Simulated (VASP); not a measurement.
OSZICAR of a VASP run on PbSe (relaxed from the rock salt structure, space group Fm-3m):

OSZICAR:
```
       N       E                     dE             d eps       ncg     rms          rms(c)
DAV:   1     0.165362927395E+03    0.16536E+03   -0.98773E+03   812   0.155E+03
DAV:   2     0.420196737272E+01   -0.16116E+03   -0.15672E+03   866   0.377E+02
DAV:   3    -0.780682510300E+01   -0.12009E+02   -0.11845E+02  1070   0.107E+02
DAV:   4    -0.804329781799E+01   -0.23647E+00   -0.23640E+00   880   0.164E+01
DAV:   5    -0.805137498883E+01   -0.80772E-02   -0.80771E-02  1166   0.316E+00    0.465E+00
DAV:   6    -0.789919827157E+01    0.15218E+00   -0.28991E-01  1284   0.689E+00    0.289E+00
DAV:   7    -0.788398707763E+01    0.15211E-01   -0.95975E-02  1088   0.253E+00    0.979E-01
DAV:   8    -0.788313498356E+01    0.85209E-03   -0.93835E-03  1076   0.146E+00    0.160E-01
DAV:   9    -0.788312202598E+01    0.12958E-04   -0.56764E-04  1032   0.351E-01    0.786E-02
DAV:  10    -0.788312041058E+01    0.16154E-05   -0.86557E-05  1078   0.125E-01    0.181E-02
DAV:  11    -0.788311945370E+01    0.95688E-06   -0.16020E-05  1136   0.626E-02    0.168E-02
DAV:  12    -0.788311847965E+01    0.97406E-06   -0.14766E-06   768   0.112E-02
   1 F= 0.47493553E-01 E0= 0.47493553E-01  d E =0.474936E-01
```

**Question.** Which electronic solver shows in the log?

**Answer.** It is blocked Davidson (ALGO = Normal, or the opening steps of other solvers). The INCAR had ALGO = Normal.

**Question.** Can the final energy be trusted as converged?

**Answer.** Self-consistency was reached. It stopped with EDIFF = 1E-6, NELM = 100, NSW = 40 and EDIFFG = -0.02 after 1 ionic step (PBEsol GGA, plane waves, VASP's PBE PAW potentials (set 64)).

The structure was generated: PbSe was put into the rock salt type (Fm-3m), its known phase at ambient pressure, which need not be the stable one at the pressure of this run. It was relaxed first under an external pressure of 30 GPa, which this run keeps (PSTRESS = 300). F and E0 in the last line therefore include the pressure–volume term and are enthalpies, while the DAV lines give the energy without it.
